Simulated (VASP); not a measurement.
# CaMnO3 (Pm-3m) in VASP: single point with r2SCAN

Aim: the single point of CaMnO3 with r2SCAN.

Everything below comes from runs of VASP 6.6.1. Logs are shortened: lines on timing, memory, paths and dates and some standing lists are left out, and cuts for length are marked.

## 1. The cell of the first run

It takes space group Pm-3m (No. 221, cubic). The conventional cell has a = 3.775 Å, b = 3.775 Å, c = 3.775 Å, α = 90.00°, β = 90.00°, γ = 90.00°. Mn (site symmetry m-3m) has 6 O at 1.89 Å within 2.5 Å. Within 2.5 Å of O (site symmetry 4/mmm) lie 2 Mn at 1.89 Å. Within 3.5 Å of Ca (site symmetry m-3m) lie 12 O at 2.67 Å and 8 Mn at 3.27 Å.

## 2. Single point, r2SCAN, collinear spin, ferromagnetic start

The input, POSCAR:

```
CaMnO3
1.0
    3.7745396500      0.0000000000      0.0000000000
    0.0000000000      3.7745396500      0.0000000000
    0.0000000000      0.0000000000      3.7745396500
Mn O Ca
1 3 1
Direct
    0.0000000000      0.0000000000      0.0000000000
    0.5000000000      0.0000000000      0.0000000000
    0.0000000000      0.5000000000      0.0000000000
    0.0000000000      0.0000000000      0.5000000000
    0.5000000000      0.5000000000      0.5000000000
```

The input, INCAR.step1:

```
SYSTEM = CaMnO3
PREC = Accurate
ENCUT = 770
ISMEAR = -1
SIGMA = 0.1
LREAL = .False.
LASPH = .True.
NELM = 200
ISPIN = 2
MAGMOM = 3 0 0 0 0
LMAXMIX = 4
NBANDS = 34
GGA = PE
ALGO = Normal
EDIFF = 1E-5
LWAVE = .True.
LCHARG = .False.
GGA_COMPAT = .False.
```

The input, INCAR.step2:

```
SYSTEM = CaMnO3
PREC = Accurate
ENCUT = 770
EDIFF = 1E-6
ISMEAR = -1
SIGMA = 0.1
LREAL = .False.
LASPH = .True.
NELM = 200
ALGO = Normal
ISIF = 2
LWAVE = .False.
LCHARG = .False.
ISPIN = 2
MAGMOM = 3 0 0 0 0
LORBIT = 11
LMAXMIX = 4
METAGGA = R2SCAN
LMIXTAU = .True.
NBANDS = 34
ISTART = 1
GGA_COMPAT = .False.
```

The input, KPOINTS:

```
Automatic mesh
0
Gamma
  6 6 6
  0 0 0
```

Potentials or basis: VASP PAW PBE potentials, release 64 (Mn_sv, O, Ca_sv).

Launch:

```
> cat potpaw_PBE.64/Mn_sv/POTCAR potpaw_PBE.64/O/POTCAR potpaw_PBE.64/Ca_sv/POTCAR > POTCAR
> cp INCAR.step1 INCAR
> mpirun -np 1 vasp_std > vasp.out
> cp INCAR.step2 INCAR
> mpirun -np 1 vasp_std > vasp.out
```

OUTCAR:

```text
SYSTEM = CaMnO3
   PREC = Accurate
   ENCUT = 770
   EDIFF = 1E-6
   ISMEAR = -1
   LREAL = .False.
   LASPH = .True.
   NELM = 200
   ISIF = 2
   ISPIN = 2
   LORBIT = 11
   METAGGA = R2SCAN
   ISTART = 1

 ion  position               nearest neighbor table
   1  0.000  0.000  0.000-   2 1.89   3 1.89   4 1.89   4 1.89   3 1.89   2 1.89
   2  0.500  0.000  0.000-   1 1.89   1 1.89
   3  0.000  0.500  0.000-   1 1.89   1 1.89
   4  0.000  0.000  0.500-   1 1.89   1 1.89
   5  0.500  0.500  0.500-

  LATTYP: Found a simple cubic cell.
 ALAT       =     3.7745396500

  Lattice vectors:

 A1 = (   3.7745396500,   0.0000000000,   0.0000000000)
 A2 = (   0.0000000000,   3.7745396500,   0.0000000000)
 A3 = (   0.0000000000,   0.0000000000,   3.7745396500)

Analysis of symmetry for initial positions (statically):
=====================================================================
 Subroutine PRICEL returns:
 Original cell was already a primitive cell.

 Routine SETGRP: Setting up the symmetry group for a
 simple cubic supercell.

 Subroutine GETGRP returns: Found 48 space group operations
 (whereof 48 operations were pure point group operations)
 out of a pool of 48 trial point group operations.

The static configuration has the point symmetry O_h .

Analysis of symmetry for dynamics (positions and initial velocities):
=====================================================================
 Subroutine PRICEL returns:
 Original cell was already a primitive cell.

 Routine SETGRP: Setting up the symmetry group for a
 simple cubic supercell.

 Subroutine GETGRP returns: Found 48 space group operations
 (whereof 48 operations were pure point group operations)
 out of a pool of 48 trial point group operations.

The dynamic configuration has the point symmetry O_h .

Analysis of structural, dynamic, and magnetic symmetry:
=====================================================================
 Subroutine PRICEL returns:
 Original cell was already a primitive cell.

 Routine SETGRP: Setting up the symmetry group for a
 simple cubic supercell.

 Subroutine GETGRP returns: Found 48 space group operations
 (whereof 48 operations were pure point group operations)
 out of a pool of 48 trial point group operations.

The overall configuration has the point symmetry O_h .

 Subroutine INISYM returns: Found 48 space group operations
 (whereof 48 operations are pure point group operations),
 and found     1 'primitive' translations

----------------------------------------------------------------------------------------

                                     Primitive cell

  volume of cell :      53.7764

  direct lattice vectors                    reciprocal lattice vectors
     3.774539650  0.000000000  0.000000000     0.264932970  0.000000000  0.000000000
     0.000000000  3.774539650  0.000000000     0.000000000  0.264932970  0.000000000
     0.000000000  0.000000000  3.774539650     0.000000000  0.000000000  0.264932970

  length of vectors
     3.774539650  3.774539650  3.774539650     0.264932970  0.264932970  0.264932970

  position of ions in fractional coordinates (direct lattice)
     0.000000000  0.000000000  0.000000000
     0.500000000  0.000000000  0.000000000
     0.000000000  0.500000000  0.000000000
     0.000000000  0.000000000  0.500000000
     0.500000000  0.500000000  0.500000000

  ion indices of the primitive-cell ions
   primitive index   ion index
                 1           1
                 2           2
                 3           3
                 4           4
                 5           5

----------------------------------------------------------------------------------------

 KPOINTS: Automatic mesh

Automatic generation of k-mesh.
 Grid dimensions read from file:
 generate k-points for:    6    6    6

 Generating k-lattice:

  Cartesian coordinates                     Fractional coordinates (reciprocal lattice)
     0.044155495  0.000000000  0.000000000     0.166666667  0.000000000  0.000000000
     0.000000000  0.044155495  0.000000000     0.000000000  0.166666667  0.000000000
     0.000000000  0.000000000  0.044155495     0.000000000  0.000000000  0.166666667

  Length of vectors
     0.044155495  0.044155495  0.044155495

  Shift w.r.t. Gamma in fractional coordinates (k-lattice)
     0.000000000  0.000000000  0.000000000

 Subroutine IBZKPT returns following result:
 ===========================================

 Found     20 irreducible k-points:

 Following reciprocal coordinates:
            Coordinates               Weight
  0.000000  0.000000  0.000000      1.000000
  0.166667  0.000000  0.000000      6.000000
  0.333333  0.000000  0.000000      6.000000
  0.500000  0.000000  0.000000      3.000000
  0.166667  0.166667  0.000000     12.000000
  0.333333  0.166667  0.000000     24.000000
[... 12 lines left out ...]
  0.500000  0.500000  0.333333      6.000000
  0.500000  0.500000  0.500000      1.000000
   k-points           NKPTS =     20   k-points in BZ     NKDIM =     20   number of bands    NBANDS=     34
   number of dos      NEDOS =    301   number of ions     NIONS =      5
   total plane-waves  NPLWV =  46656
   dimension x,y,z NGX =    36 NGY =   36 NGZ =   36
   dimension x,y,z NGXF=    72 NGYF=   72 NGZF=   72
   ions per type =               1   3   1
   NGX,Y,Z   is equivalent  to a cutoff of  15.86, 15.86, 15.86 a.u.
   NGXF,Y,Z  is equivalent  to a cutoff of  31.71, 31.71, 31.71 a.u.
 SYSTEM =  CaMnO3
   PREC   = accura    normal or accurate (medium, high low for compatibility)
   ISTART =      1    job   : 0-new  1-cont  2-samecut
   ICHARG =      0    charge: 1-file 2-atom 10-const
   ISPIN  =      2    spin polarized calculation?
   LNONCOLLINEAR =      F non collinear calculations
   LSORBIT =      F    spin-orbit coupling
   LASPH  =      T    aspherical Exc in radial PAW
   ENCUT  =  770.0 eV  56.59 Ry    7.52 a.u.   8.54  8.54  8.54*2*pi/ulx,y,z
   NELM   =    200;   NELMIN=  2; NELMDL=  0     # of ELM steps
   EDIFF  = 0.1E-05   stopping-criterion for ELM
   LREAL  =      F    real-space projection
   EDIFFG = 0.1E-04   stopping-criterion for IOM
   NSW    =      0    number of steps for IOM
   IBRION =     -1    ionic relax: 0-MD 1-quasi-New 2-CG
   NFREE  =      0    steps in history (QN), initial steepest desc. (CG)
   ISIF   =      2    stress and relaxation
   ISYM   =      2    0-nonsym 1-usesym 2-fastsym
   POTIM  = 0.5000    time-step for ionic-motion
   TEBEG  =    0.0;   TEEND  =   0.0 temperature during run
   PSTRESS=    0.0 pullay stress
   NELECT =      43.0000    total number of electrons
   NUPDOWN=      -1.0000    fix difference up-down
   EMIN   =  10.00;   EMAX   =-10.00  energy-range for DOS
   EFERMI =   0.00;   METHOD = LEGACY
   ISMEAR =    -1;   SIGMA  =   0.10  broadening in eV -4-tet -1-fermi 0-gaus
   EFERMI_NEDOS =   21; number of points for ismear=-14 and -15
   IALGO  =     38    algorithm
   IMIX   =      4    mixing-type and parameters
     AMIX     =   0.40;   BMIX     =  1.00
     AMIX_MAG =   1.60;   BMIX_MAG =  1.00
  volume/ion in A,a.u.               =      10.76        72.58
  Fermi-wavevector in a.u.,A,eV,Ry     =   1.519499  2.871436 31.414168  2.308876
  Thomas-Fermi vector in A             =   2.628476
   LORBIT       =     11    0 simple, 1 ext, 2 COOP (PROOUT), +10 PAW based schemes
   METAGGA = R2SCAN    functional components
   LHFCALC =     F    Hartree Fock is set to
   AEXX    =    0.0000 exact exchange contribution
   IVDW    =     0    specifies the selected vdW correction
   LEPSILON=     F    determine dielectric tensor
   LRPA    =     F    only Hartree local field effects (RPA)
 spin polarized calculation
  energy-cutoff  :      770.00
  volume of cell :       53.78
 maximum number of plane-waves:      2629
 NGX is ok and might be reduce to    36
   NGX = 17   NGY = 17   NGZ = 17

 number of electron      42.9999990 magnetization       3.0980161

 Free energy of the ion-electron system (eV)
  ---------------------------------------------------
  ext. energy  EPLUGINS =         0.00000000
  ---------------------------------------------------
  free energy    TOTEN  =       -52.72253456 eV

  energy without entropy =      -52.70143792  energy(sigma->0) =      -52.71198624

 E-fermi :   4.9273     XC(G=0): -12.2149

 val. band max:        4.9187105252   @ k =   0.5000   0.5000   0.3333
 cond. band min:       4.9451139869   @ k =   0.5000   0.5000   0.5000
 fundamental gap:      0.0264034617
 Fermi energy:         4.9273463012

 spin component 1

 k-point     1 :       0.0000    0.0000    0.0000
  band No.  band energies     occupation
      1     -80.0060      1.00000
      2     -47.4487      1.00000
      3     -47.4487      1.00000
      4     -47.4487      1.00000
      5     -35.6004      1.00000
      6     -15.6959      1.00000
[... 25 lines left out ...]
     32      18.3803      0.00000
     33      22.6851      0.00000

 k-point     2 :       0.1667    0.0000    0.0000
  band No.  band energies     occupation
      1     -80.0059      1.00000
      2     -47.4504      1.00000
      3     -47.4486      1.00000
      4     -47.4486      1.00000
      5     -35.5980      1.00000
      6     -15.8679      1.00000
[... 25 lines left out ...]
     32      18.7684      0.00000
     33      20.7285      0.00000
[... 610 lines left out ...]
     32      18.8900      0.00000
     33      18.8900      0.00000

 k-point    20 :       0.5000    0.5000    0.5000
  band No.  band energies     occupation
      1     -80.0056      1.00000
      2     -47.4547      1.00000
      3     -47.4547      1.00000
      4     -47.4546      1.00000
      5     -35.5744      1.00000
      6     -15.7957      1.00000
[... 25 lines left out ...]
     32      19.7175      0.00000
     33      19.7175      0.00000
 Fermi energy:         4.9273463012

 spin component 2

 k-point     1 :       0.0000    0.0000    0.0000
  band No.  band energies     occupation
      1     -76.0361      1.00000
      2     -43.4906      1.00000
      3     -43.4906      1.00000
      4     -43.4906      1.00000
      5     -35.5935      1.00000
      6     -15.6877      1.00000
[... 25 lines left out ...]
     32      19.7534      0.00000
     33      22.6954      0.00000

 k-point     2 :       0.1667    0.0000    0.0000
  band No.  band energies     occupation
      1     -76.0360      1.00000
      2     -43.4932      1.00000
      3     -43.4904      1.00000
      4     -43.4904      1.00000
      5     -35.5911      1.00000
      6     -15.8443      1.00000
[... 25 lines left out ...]
     32      20.0074      0.00000
     33      20.9439      0.00000
[... 610 lines left out ...]
     32      19.1403      0.00000
     33      19.1403      0.00000

 k-point    20 :       0.5000    0.5000    0.5000
  band No.  band energies     occupation
      1     -76.0355      1.00000
      2     -43.5000      1.00000
      3     -43.5000      1.00000
      4     -43.5000      1.00000
      5     -35.5677      1.00000
      6     -15.7861      1.00000
[... 25 lines left out ...]
     32      19.9477      0.00000
     33      19.9477      0.00000
 [bands above 33 left out]

------------------------ aborting loop because EDIFF is reached ----------------------------------------

  FORCE on cell =-STRESS in cart. coord.  units (eV):
  Direction    XX          YY          ZZ          XY          YZ          ZX
  --------------------------------------------------------------------------------------
  -------------------------------------------------------------------------------------
  Total       -1.9175415     -1.9175415     -1.9175415      0.0000000      0.0000000     -0.0000000
  in kB      -57.1298899    -57.1298899    -57.1298899      0.0000000      0.0000000     -0.0000000
  external PRESSURE =     -57.1298899 kB  Pullay stress =       0.0000000 kB

 VOLUME and BASIS-vectors are now :
 -----------------------------------------------------------------------------
  energy-cutoff  :      770.00
  volume of cell :       53.78
      direct lattice vectors                 reciprocal lattice vectors
     3.774539650  0.000000000  0.000000000     0.264932970  0.000000000  0.000000000
     0.000000000  3.774539650  0.000000000     0.000000000  0.264932970  0.000000000
     0.000000000  0.000000000  3.774539650     0.000000000  0.000000000  0.264932970

 POSITION                                       TOTAL-FORCE (eV/Angst)
 -----------------------------------------------------------------------------------
      0.00000      0.00000      0.00000         0.000000      0.000000      0.000000
      1.88727      0.00000      0.00000         0.000000      0.000000      0.000000
      0.00000      1.88727      0.00000         0.000000      0.000000      0.000000
      0.00000      0.00000      1.88727         0.000000      0.000000      0.000000
      1.88727      1.88727      1.88727         0.000000      0.000000      0.000000
 -----------------------------------------------------------------------------------
    total drift:                                0.000000      0.000000     -0.000000

  FREE ENERGIE OF THE ION-ELECTRON SYSTEM (eV)
  ---------------------------------------------------
  free  energy   TOTEN  =       -52.7225345582 eV

  energy  without entropy=      -52.7014379158  energy(sigma->0) =      -52.71198624

 total charge

# of ion       s       p       d       tot
------------------------------------------
    1        2.192   6.114   4.404  12.710
    2        1.562   3.505   0.000   5.067
    3        1.562   3.505   0.000   5.067
    4        1.562   3.505   0.000   5.067
    5        2.012   5.852   0.188   8.052
--------------------------------------------------
tot          8.890  22.480   4.592  35.962

 magnetization (x)

# of ion       s       p       d       tot
------------------------------------------
    1        0.008   0.007   2.670   2.685
    2        0.002   0.074   0.000   0.077
    3        0.002   0.074   0.000   0.077
    4        0.002   0.074   0.000   0.077
    5        0.001   0.001   0.004   0.006
--------------------------------------------------
tot          0.016   0.231   2.674   2.921
```

Wall time 6.5 min (1 thread of Intel Xeon Platinum 8259CL at 2.50GHz (Skylake/Cascade Lake), shared host); peak memory 0.32 GiB.

What came out:

```
Free energy                                           : -52.7225 eV
Pressure                                              : -5.7 GPa
Net moment                                            : 3.10 μB per cell
Site moments                                          : Mn +2.69; O +0.08; Ca +0.01 μB
Valence electrons inside the program's atomic spheres : Mn 12.71; O 5.07; Ca 8.05
```

Caveat: the cell stands under tension; the PAW data sets were made with another functional, which shifts forces and pressure a little; a cell with one magnetic atom can't hold antiferromagnetic order, which such compounds often take; semilocal functionals often make such compounds metallic where correlation or magnetic order opens a gap, which also shifts bond lengths. With open d or f shells a metallic result of r2SCAN can be an artefact of self-interaction; +U or a hybrid may open a gap.
